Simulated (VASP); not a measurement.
These are PBEsol GGA, VASP's PBE PAW potentials (set 64) (plane waves; VASP) values and carry that method's errors.

A VASP calculation is set up with these files.

INCAR:
```
SYSTEM = Bi
PREC = Accurate; ENCUT = 500; LREAL = .FALSE.
LASPH = .TRUE.
EDIFF = 1E-6; NELM = 100; ALGO = Normal
LMAXMIX = 4
ISMEAR = 1; SIGMA = 0.1
GGA = PS
IBRION = 2; NSW = 40; ISIF = 3
EDIFFG = -0.02; PSTRESS = 300
LWAVE = .FALSE.; LCHARG = .FALSE.
```

### POSCAR
```
Bi
1.0
  3.6614024288  -2.1135965762  -0.0693966618
  3.6614024288   2.1135965762  -0.0693966618
  2.5071419919   0.0000000000   3.4047340504
Bi
2
Direct
  0.2490946403   0.2490946403   0.2490946407
  0.7509053597   0.7509053597   0.7509053593
```

**KPOINTS**
```
Automatic mesh
0
Gamma
11 11 11
0 0 0
```

POTCAR, in this order: Bi_d (PBE.64 set). Program: vasp_std.

Energy and stress use the plane-wave basis of the starting cell. Unless said otherwise, spin-orbit coupling is left out, though it shifts the bands of the heavy elements here.

Problem. Predict the energy per atom (σ→0, without the pV term), volume per atom, band gap (on the k-mesh).

Solution. 
```yaml
energy per atom (σ→0): -3.672 eV/atom
band gap (on the k-mesh): none (metal, semimetal or under 0.01 eV)
volume_per_atom: 25.04 Å^3/atom
```

OSZICAR:
```
...
   6 F= 0.20336890E+01 E0= 0.20337148E+01  d E =-.240700E-03
       N       E                     dE             d eps       ncg     rms          rms(c)
DAV:   1    -0.734312518015E+01    0.33145E-02   -0.56655E-01  6184   0.511E+00    0.644E-02
DAV:   2    -0.734454050546E+01   -0.14153E-02   -0.14637E-02  8032   0.136E+00    0.324E-02
DAV:   3    -0.734453043083E+01    0.10075E-04   -0.11841E-04  6598   0.129E-01    0.189E-02
DAV:   4    -0.734452437142E+01    0.60594E-05   -0.39524E-05  7271   0.946E-02    0.450E-03
DAV:   5    -0.734452452806E+01   -0.15664E-06   -0.20335E-06  4019   0.189E-02
   7 F= 0.20334082E+01 E0= 0.20334186E+01  d E =-.521478E-03
```

The crystal is Bi in the A7 structure. This run relaxes it under an external pressure of 30 GPa, where it ends almost simple cubic. Real bismuth is bcc at this pressure, so the cell is hypothetical. Symmetry was kept, so distortions that lower it aren't found.
